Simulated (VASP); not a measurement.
Here is the system:

```
CELL_PARAMETERS angstrom
      0.00000     2.16453     2.16453
      2.16453     0.00000     2.16453
      2.16453     2.16453     0.00000
ATOMIC_POSITIONS crystal
  Be 0.25000 0.25000 0.25000
  Be 0.75000 0.75000 0.75000
  C  0.00000 0.00000 0.00000
```

The numbers are results of PBE GGA, VASP's PBE PAW potentials (set 64) (plane waves; VASP), not measurements. Numerical set-up: 600 eV cut-off, 8×8×8 Γ-centred mesh, Gaussian smearing of 0.050 eV, potentials Be C.

Each relaxation starts from this cell; other phases were not tried.

Q: The cell is relaxed at 1 GPa. What happens?

A: The volume per atom goes from 6.76 to 6.73 Å³ (-0.5 %), and the cell becomes a = b = c = 4.322 Å, α = β = γ = 90.00°, space group Fm-3m. The gap on the mesh goes from 1.16 to 1.16 eV.

Q: The cell is relaxed at 10 GPa. What happens?

A: The volume per atom goes from 6.76 to 6.46 Å³ (-4.4 %), and the cell becomes a = b = c = 4.2644 Å, α = β = γ = 90.00°, space group Fm-3m. The gap on the mesh goes from 1.16 to 1.18 eV.

Failed runs are left out, and for metals the shear rows, which the mesh's noise covers.

The compound is Be2C in the antifluorite structure.
